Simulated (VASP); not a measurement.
All values below come from LDA (Ceperley-Alder, Perdew-Zunger), VASP's LDA PAW potentials (set 64) (plane waves; VASP).

The input files of a VASP run:

File POSCAR:
```
BaSi
1.0
  2.4611637121  -5.9268701009   0.0000000000
  2.4611637121   5.9268701009   0.0000000000
  0.0000000000   0.0000000000   4.0444461972
Ba Si
2 2
Cartesian
  2.4611637121   4.2357827955   1.0111115493
  2.4611637121  -4.2357827955   3.0333346479
  2.4611637121   0.6853621102   1.0111115493
  2.4611637121  -0.6853621102   3.0333346479
```

File KPOINTS:
```
k-points along high-symmetry lines
8
Line-mode
Reciprocal
  0.000000   0.000000   0.000000 ! GAMMA
 -0.500000   0.500000   0.000000 ! Y

 -0.500000   0.500000   0.000000 ! Y
 -0.293781   0.706219   0.000000 ! C_0

  0.293781   0.293781   0.000000 ! SIGMA_0
  0.000000   0.000000   0.000000 ! GAMMA

  0.000000   0.000000   0.000000 ! GAMMA
  0.000000   0.000000   0.500000 ! Z

  0.000000   0.000000   0.500000 ! Z
  0.293781   0.293781   0.500000 ! A_0

 -0.293781   0.706219   0.500000 ! E_0
 -0.500000   0.500000   0.500000 ! T

 -0.500000   0.500000   0.500000 ! T
 -0.500000   0.500000   0.000000 ! Y

  0.000000   0.000000   0.000000 ! GAMMA
  0.000000   0.500000   0.000000 ! S

  0.000000   0.500000   0.000000 ! S
  0.000000   0.500000   0.500000 ! R

  0.000000   0.500000   0.500000 ! R
  0.000000   0.000000   0.500000 ! Z

  0.000000   0.000000   0.500000 ! Z
 -0.500000   0.500000   0.500000 ! T
```

**INCAR**
```
SYSTEM = BaSi
PREC = Accurate
ENCUT = 400
EDIFF = 1E-7
NELM = 100
ALGO = Normal
LREAL = .FALSE.
LASPH = .TRUE.
ISMEAR = 0
SIGMA = 0.05
LMAXMIX = 4
LWAVE = .FALSE.
LCHARG = .FALSE.
LORBIT = 11
ICHARG = 11
```

POTCAR, in this order: Ba_sv Si (LDA.64 set). Program: vasp_std. Read from the step before: CHGCAR.

What VASP printed:

### OUTCAR
```
 ion  position               nearest neighbor table
   1  0.143  0.857  0.250-   4 3.34   4 3.34   4 3.34   4 3.34   3 3.42   3 3.42   3 3.55   2 3.94
                             2 3.94   2 4.08   2 4.08   2 4.08   2 4.08
   2  0.857  0.143  0.750-   3 3.34   3 3.34   3 3.34   3 3.34   4 3.42   4 3.42   4 3.55   1 3.94
                             1 3.94   1 4.08   1 4.08   1 4.08   1 4.08
   3  0.442  0.558  0.250-   4 2.44   4 2.44   2 3.34   2 3.34   2 3.34   2 3.34   1 3.42   1 3.42
                             1 3.55
   4  0.558  0.442  0.750-   3 2.44   3 2.44   1 3.34   1 3.34   1 3.34   1 3.34   2 3.42   2 3.42
                             2 3.55
  LATTYP: Found a base centered orthorhombic cell.
 ALAT       =     4.9223274242
 B/A-ratio  =     2.4081576011
 C/A-ratio  =     0.8216532239
 Subroutine PRICEL returns:
 Original cell was already a primitive cell.
 Subroutine GETGRP returns: Found  8 space group operations
The static configuration has the point symmetry C_2h.
 The point group associated with its full space group is D_2h.
The dynamic configuration has the point symmetry C_2h.
 Subroutine INISYM returns: Found  8 space group operations
   k-points           NKPTS =     88   k-points in BZ     NKDIM =     88   number of bands    NBANDS=     18
   number of dos      NEDOS =    301   number of ions     NIONS =      4
   total plane-waves  NPLWV =  49392
   dimension x,y,z NGX =    42 NGY =   42 NGZ =   28
   dimension x,y,z NGXF=    84 NGYF=   84 NGZF=   56
   ions per type =               2   2
   PREC   = accura    normal or accurate (medium, high low for compatibility)
   ISTART =      0    job   : 0-new  1-cont  2-samecut
   ICHARG =     11    charge: 1-file 2-atom 10-const
   ISPIN  =      1    spin polarized calculation?
   LNONCOLLINEAR =      F non collinear calculations
   LSORBIT =      F    spin-orbit coupling
   INIWAV =      1    electr: 0-lowe 1-rand  2-diag
   ENCUT  =  400.0 eV  29.40 Ry    5.42 a.u.  10.47 10.47  6.60*2*pi/ulx,y,z
   NELM   =    100;   NELMIN=  2; NELMDL= -5     # of ELM steps
   EDIFF  = 0.1E-06   stopping-criterion for ELM
   LREAL  =      F    real-space projection
   NLSPLINE    = F    spline interpolate recip. space projectors
   LMAXMIX     =    4 max onsite mixed and CHGCAR
   VOSKOWN=      0    Vosko Wilk Nusair interpolation
   EDIFFG = 0.1E-05   stopping-criterion for IOM
   NSW    =      0    number of steps for IOM
   NBLOCK =      1;   KBLOCK =      1    inner block; outer block
   IBRION =     -1    ionic relax: 0-MD 1-quasi-New 2-CG
   NFREE  =      0    steps in history (QN), initial steepest desc. (CG)
   ISIF   =      2    stress and relaxation
   ISYM   =      2    0-nonsym 1-usesym 2-fastsym
   TEIN   =    0.0    initial temperature
   TEBEG  =    0.0;   TEEND  =   0.0 temperature during run
   SMASS  =  -3.00    Nose mass-parameter (am)
   PSTRESS=    0.0 pullay stress
   NELECT =      28.0000    total number of electrons
   EFERMI =   0.00;   METHOD = LEGACY
   ISMEAR =     0;   SIGMA  =   0.05  broadening in eV -4-tet -1-fermi 0-gaus
   IALGO  =     38    algorithm
   LDIAG  =      T    sub-space diagonalisation (order eigenvalues)
   IMIX   =      4    mixing-type and parameters
     AMIX     =   0.40;   BMIX     =  1.00
     AMIX_MAG =   1.60;   BMIX_MAG =  1.00
     AMIN     =   0.10
   GGA     = CA    functional components
   VOSKOWN =     0    Vosko Wilk Nusair interpolation
   LHFCALC =     F    Hartree Fock is set to
   LHFONE  =     F    Hartree Fock one center treatment
   AEXX    =    0.0000 exact exchange contribution
   IVDW    =     0    specifies the selected vdW correction
   LEPSILON=     F    determine dielectric tensor
   LRPA    =     F    only Hartree local field effects (RPA)
  energy-cutoff  :      400.00
  volume of cell :      117.99
      direct lattice vectors                 reciprocal lattice vectors
     2.461163712 -5.926870101  0.000000000     0.203155929 -0.084361559  0.000000000
     2.461163712  5.926870101  0.000000000     0.203155929  0.084361559  0.000000000
     0.000000000  0.000000000  4.044446197     0.000000000  0.000000000  0.247252640
 k-point     1 :   0.0000 0.0000 0.0000  plane waves:    2163
...
```

### OSZICAR
```
       N       E                     dE             d eps       ncg     rms          rms(c)
DAV:   1     0.142900204043E+03    0.14290E+03   -0.10648E+04  3168   0.108E+03
DAV:   2    -0.924742778721E+01   -0.15215E+03   -0.14954E+03  4436   0.217E+02
DAV:   3    -0.184147271857E+02   -0.91673E+01   -0.89923E+01  4410   0.541E+01
DAV:   4    -0.186502389269E+02   -0.23551E+00   -0.23521E+00  4758   0.753E+00
DAV:   5    -0.186532016198E+02   -0.29627E-02   -0.29620E-02  4234   0.793E-01
DAV:   6    -0.186532514080E+02   -0.49788E-04   -0.49785E-04  4778   0.868E-02
DAV:   7    -0.186532518048E+02   -0.39686E-06   -0.39652E-06  4270   0.847E-03
DAV:   8    -0.186532518122E+02   -0.73385E-08   -0.72076E-08  3542   0.921E-04
   1 F= -.18653252E+02 E0= -.18652709E+02  d E =-.108501E-02
```

### OUTCAR
```
 val. band max:        3.9429983350   @ k =  -0.5000   0.5000   0.0714

 cond. band min:       3.9835357555   @ k =  -0.4116   0.5884   0.0000



 k-point     1 :       0.0000    0.0000    0.0000
  band No.  band energies     occupation
      1     -23.7746      2.00000
      2     -23.6147      2.00000
      3      -9.5950      2.00000
      4      -9.1450      2.00000
      5      -8.9398      2.00000
      6      -8.8657      2.00000
      7      -8.6304      2.00000
      8      -8.5186      2.00000
      9      -5.2357      2.00000
     10      -0.7892      2.00000
     11       2.2184      2.00000
     12       2.4205      2.00000
     13       2.6422      2.00000
     14       3.3676      2.00000
     15       5.4818      0.00000
     16       5.7456      0.00000
     17       6.4185      0.00000
     18       6.8745      0.00000

 k-point     2 :      -0.0714    0.0714    0.0000
  band No.  band energies     occupation
      1     -23.7727      2.00000
      2     -23.6167      2.00000
      3      -9.5871      2.00000
      4      -9.1561      2.00000
      5      -8.9280      2.00000
      6      -8.8617      2.00000
      7      -8.6460      2.00000
      8      -8.5230      2.00000
      9      -5.2177      2.00000
     10      -0.7987      2.00000
     11       2.2198      2.00000
     12       2.4150      2.00000
     13       2.6584      2.00000
     14       3.4009      2.00000
     15       5.3625      0.00000
     16       5.7652      0.00000
     17       6.3729      0.00000
     18       6.8939      0.00000

 k-point     3 :      -0.1429    0.1429    0.0000
  band No.  band energies     occupation
      1     -23.7671      2.00000
      2     -23.6226      2.00000
      3      -9.5640      2.00000
      4      -9.1823      2.00000
      5      -8.8998      2.00000
      6      -8.8497      2.00000
      7      -8.6904      2.00000
      8      -8.5362      2.00000
      9      -5.1678      2.00000
     10      -0.8228      2.00000
...
```

The density is held fixed in this step, so its total energy and stress have no physical meaning. Unless said otherwise, spin-orbit coupling is left out, though it shifts the bands of the heavy elements here.

The structure comes from a computed database's BaSi entry (Cmcm); how it stands against other phases isn't given here. It was relaxed first, which changed the volume by -8 %.
